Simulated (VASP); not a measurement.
Data:

```
AlNi3
1.0
    3.59457     0.00000     0.00000
    0.00000     3.59457     0.00000
    0.00000     0.00000     3.59457
Al Ni
1 3
Direct
  0.00000   0.00000   0.00000
  0.00000   0.50000   0.50000
  0.50000   0.00000   0.50000
  0.50000   0.50000   0.00000
```

All values below come from revPBE GGA, VASP's PBE PAW potentials (set 64) (plane waves; VASP 6.6.1). Settings: 300 eV cut-off, 9×9×9 Γ-centred mesh, first-order Methfessel-Paxton smearing of 0.20 eV, potentials Al Ni.

The run has a spin-polarised start.

Problem. Predict the cell moment, energy per atom (σ→0), band gap (on the k-mesh) with the smallest direct gap where there is one.

Solution. 
| Property | Result |
|---|---|
| band gap (on the k-mesh) | none (metal, semimetal or under 0.01 eV) |
| cell moment | 0.77 μB |
| energy per atom (σ→0) | -5.116 eV/atom |

Problem. Give the moment on each site (PAW-sphere projection).

Solution. 
| site | moment (μB) |
|---|---|
| Al1 | -0.01 |
| Ni2 | 0.28 |
| Ni3 | 0.28 |
| Ni4 | 0.28 |

The structure comes from a computed database's AlNi3 entry; how it stands against other phases isn't given here. The cell was not relaxed at this level.
